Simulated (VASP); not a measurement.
Level of theory: PBE GGA, VASP's PBE PAW potentials (set 64) (plane waves; VASP 6.6.1).

The input files of a VASP run:

**POSCAR**
```
C
2.5091990
  0.5000001993  -0.8660253730   0.0000000000
  0.5000001993   0.8660253730   0.0000000000
  0.0000000000   0.0000000000   2.7276433635
C
4
Cart
  0.0000000000   0.0000000000   0.6819108409
  0.0000000000   0.0000000000   2.0457325226
  0.5000001993   0.2886757017   0.6819108409
  0.5000001993  -0.2886757017   2.0457325226
```

**KPOINTS**
```
K-points
0
G
 13 13 4
```

INCAR:
```
# general
SYSTEM = C
PREC   = Accurate
ENCUT  = 520   # plane-wave cut-off (eV)
LREAL  = .FALSE.   # projection in real space or not
LASPH  = .TRUE.   # aspherical one-centre terms

# electronic loop
EDIFF  = 1E-6   # SCF stop (eV)
NELM   = 100   # most electronic steps
ALGO   = Normal   # blocked Davidson
IMIX   = 4
AMIX   = 0.1
BMIX   = 3.0

# smearing
ISMEAR = 1   # Methfessel-Paxton
SIGMA  = 0.1   # width (eV)

# functional
GGA    = PE   # PBE

# ions
ISIF   = 2

# output
LWAVE  = .FALSE.
LCHARG = .FALSE.
```

POTCAR, in this order: C (PBE.64 set). Program: vasp_std.

Output

File OUTCAR:
```
 ion  position               nearest neighbor table
   1  0.000  0.000  0.250-   3 1.45   3 1.45   3 1.45
   2  0.000  0.000  0.750-   4 1.45   4 1.45   4 1.45
   3  0.333  0.667  0.250-   1 1.45   1 1.45   1 1.45
   4  0.667  0.333  0.750-   2 1.45   2 1.45   2 1.45
  LATTYP: Found a hexagonal cell.
 ALAT       =     2.5091991832
 C/A-ratio  =     2.7276431643
 Subroutine PRICEL returns:
 Original cell was already a primitive cell.
 Subroutine GETGRP returns: Found 24 space group operations
The static configuration has the point symmetry D_3d.
 The point group associated with its full space group is D_6h.
The dynamic configuration has the point symmetry D_3d.
 Subroutine INISYM returns: Found 24 space group operations
 Subroutine IBZKPT returns following result:
 Found     63 irreducible k-points:

 Following reciprocal coordinates:
            Coordinates               Weight
  0.000000  0.000000  0.000000      1.000000
  0.076923  0.000000  0.000000      6.000000
  0.153846  0.000000  0.000000      6.000000
  0.230769  0.000000  0.000000      6.000000
  0.307692  0.000000  0.000000      6.000000
  0.384615  0.000000  0.000000      6.000000
  0.461538  0.000000  0.000000      6.000000
  0.076923  0.076923  0.000000      6.000000
  0.153846  0.076923  0.000000     12.000000
  0.230769  0.076923  0.000000     12.000000
  0.307692  0.076923  0.000000     12.000000
  0.384615  0.076923  0.000000     12.000000
  0.461538  0.076923  0.000000      6.000000
  0.153846  0.153846  0.000000      6.000000
  0.230769  0.153846  0.000000     12.000000
  0.307692  0.153846  0.000000     12.000000
  0.384615  0.153846  0.000000     12.000000
  0.230769  0.230769  0.000000      6.000000
  0.307692  0.230769  0.000000     12.000000
  0.384615  0.230769  0.000000      6.000000
  0.307692  0.307692  0.000000      6.000000
  0.000000  0.000000  0.250000      2.000000
  0.076923  0.000000  0.250000     12.000000
  0.153846  0.000000  0.250000     12.000000
  0.230769  0.000000  0.250000     12.000000
  0.307692  0.000000  0.250000     12.000000
  0.384615  0.000000  0.250000     12.000000
  0.461538  0.000000  0.250000     12.000000
  0.076923  0.076923  0.250000     12.000000
  0.153846  0.076923  0.250000     24.000000
  0.230769  0.076923  0.250000     24.000000
  0.307692  0.076923  0.250000     24.000000
  0.384615  0.076923  0.250000     24.000000
  0.461538  0.076923  0.250000     12.000000
  0.153846  0.153846  0.250000     12.000000
  0.230769  0.153846  0.250000     24.000000
  0.307692  0.153846  0.250000     24.000000
  0.384615  0.153846  0.250000     24.000000
  0.230769  0.230769  0.250000     12.000000
  0.307692  0.230769  0.250000     24.000000
   k-points           NKPTS =     63   k-points in BZ     NKDIM =     63   number of bands    NBANDS=     12
   number of dos      NEDOS =    301   number of ions     NIONS =      4
   total plane-waves  NPLWV =  21600
   dimension x,y,z NGX =    20 NGY =   20 NGZ =   54
   dimension x,y,z NGXF=    40 NGYF=   40 NGZF=  108
   ions per type =               4
   PREC   = accura    normal or accurate (medium, high low for compatibility)
   ISTART =      0    job   : 0-new  1-cont  2-samecut
   ICHARG =      2    charge: 1-file 2-atom 10-const
   ISPIN  =      1    spin polarized calculation?
   LNONCOLLINEAR =      F non collinear calculations
   LSORBIT =      F    spin-orbit coupling
   INIWAV =      1    electr: 0-lowe 1-rand  2-diag
   ENCUT  =  520.0 eV  38.22 Ry    6.18 a.u.   4.67  4.67 12.73*2*pi/ulx,y,z
   NELM   =    100;   NELMIN=  2; NELMDL= -5     # of ELM steps
...
```

**OSZICAR**
```
       N       E                     dE             d eps       ncg     rms          rms(c)
DAV:   1     0.514607088291E+02    0.51461E+02   -0.82713E+03  1528   0.122E+03
DAV:   2    -0.347384625091E+02   -0.86199E+02   -0.79865E+02  2224   0.228E+02
DAV:   3    -0.387383706049E+02   -0.39999E+01   -0.39687E+01  1904   0.496E+01
DAV:   4    -0.387896784356E+02   -0.51308E-01   -0.51216E-01  1876   0.655E+00
DAV:   5    -0.387909301366E+02   -0.12517E-02   -0.12510E-02  1880   0.972E-01    0.833E+00
DAV:   6    -0.382360414303E+02    0.55489E+00   -0.13336E-01  1788   0.250E+00    0.739E+00
DAV:   7    -0.367897113985E+02    0.14463E+01   -0.51613E+00  1708   0.154E+01    0.239E+00
DAV:   8    -0.367891346319E+02    0.57677E-03   -0.17051E-01  1712   0.283E+00    0.680E-01
DAV:   9    -0.367864549630E+02    0.26797E-02   -0.97893E-03  1876   0.778E-01    0.669E-02
DAV:  10    -0.367864774341E+02   -0.22471E-04   -0.34235E-04  1940   0.157E-01    0.538E-02
DAV:  11    -0.367865468733E+02   -0.69439E-04   -0.75452E-05  1860   0.731E-02    0.242E-02
DAV:  12    -0.367865554829E+02   -0.86096E-05   -0.37774E-05  1908   0.454E-02    0.230E-02
DAV:  13    -0.367865625072E+02   -0.70243E-05   -0.23987E-05  1800   0.377E-02    0.252E-03
DAV:  14    -0.367865624967E+02    0.10438E-07   -0.41473E-07  1344   0.623E-03
   1 F= -.36786562E+02 E0= -.36786601E+02  d E =0.114990E-03
```

OUTCAR:
```
------------------------ aborting loop because EDIFF is reached ----------------------------------------
  FORCE on cell =-STRESS in cart. coord.  units (eV):
  Direction    XX          YY          ZZ          XY          YZ          ZX
  --------------------------------------------------------------------------------------
  Total       -4.4306438     -4.4306400      0.6615445      0.0000000      0.0000000      0.0000000
  in kB     -190.2189277   -190.2187625     28.4018037      0.0000000      0.0000000      0.0000000
  external PRESSURE =    -117.3452955 kB  Pullay stress =       0.0000000 kB
  volume of cell :       37.32
      direct lattice vectors                 reciprocal lattice vectors
     1.254600000 -2.173030000  0.000000000     0.398533397 -0.230093464  0.000000000
     1.254600000  2.173030000  0.000000000     0.398533397  0.230093464  0.000000000
     0.000000000  0.000000000  6.844200000     0.000000000  0.000000000  0.146109114
 POSITION                                       TOTAL-FORCE (eV/Angst)
 -----------------------------------------------------------------------------------
      0.00000      0.00000      1.71105         0.000000      0.000000     -0.000000
      0.00000      0.00000      5.13315         0.000000     -0.000000     -0.000000
      1.25460      0.72434      1.71105         0.000000      0.000000      0.000000
      1.25460     -0.72434      5.13315        -0.000000     -0.000000      0.000000
 -----------------------------------------------------------------------------------
    total drift:                                0.000000     -0.000000      0.000000
  FREE ENERGIE OF THE ION-ELECTRON SYSTEM (eV)
  ---------------------------------------------------
  free  energy   TOTEN  =       -36.7865624967 eV

  energy  without entropy=      -36.7866774865  energy(sigma->0) =      -36.78660083
```
(Selected blocks of OUTCAR.)

**OUTCAR**
```
 val. band max:        3.8607223834   @ k =   0.3077   0.3077   0.0000

 cond. band min:       4.6570674660   @ k =   0.3077   0.3077   0.0000


 Fermi energy:         3.9347320341

 k-point     1 :       0.0000    0.0000    0.0000
  band No.  band energies     occupation
      1     -15.0195      2.00000
      2     -14.7557      2.00000
      3      -3.9006      2.00000
      4      -2.0900      2.00000
      5       1.1555      2.00000
      6       1.1556      2.00000
      7       1.1720      2.00000
      8       1.1721      2.00000
      9       8.5247      0.00000
     10      12.1720      0.00000
     11      12.1872      0.00000
     12      12.2181      0.00000

 k-point     2 :       0.0769    0.0000    0.0000
  band No.  band energies     occupation
      1     -14.8828      2.00000
      2     -14.6213      2.00000
      3      -3.7364      2.00000
      4      -1.9366      2.00000
      5       0.6006      2.00000
      6       0.6290      2.00000
      7       0.8760      2.00000
      8       0.9004      2.00000
      9       8.6908      0.00000
     10      12.2111      0.00000
     11      12.2805      0.00000
     12      12.7523      0.00000

 k-point     3 :       0.1538    0.0000    0.0000
  band No.  band energies     occupation
      1     -14.4741      2.00000
      2     -14.2193      2.00000
      3      -3.2469      2.00000
      4      -1.4808      2.00000
      5      -0.8178      2.00000
      6      -0.7649      2.00000
      7       0.2030      2.00000
      8       0.2378      2.00000
      9       9.1894      0.00000
     10      12.1043      0.00000
     11      12.2511      0.00000
     12      13.1870      0.00000

 k-point     4 :       0.2308    0.0000    0.0000
  band No.  band energies     occupation
      1     -13.7976      2.00000
      2     -13.5538      2.00000
      3      -2.6733      2.00000
      4      -2.5922      2.00000
      5      -2.4429      2.00000
      6      -0.7391      2.00000
...
```

The compound is C in the graphite structure. The cell was not relaxed: it is stretched beyond graphite's equilibrium size in the plane, hence the large in-plane tension and the negative pressure. PBE also lacks the dispersion forces that bind the layers. Graphite is a semimetal: the gap between the printed band edges is an artefact of the 13 × 13 × 4 mesh, which misses the K point (1/3, 1/3, 0), where the valence and conduction bands meet. The run is one of a series of settings (AMIX = 0.1, BMIX = 3.0, IMIX = 4 against the base run), some of them coarse on purpose.
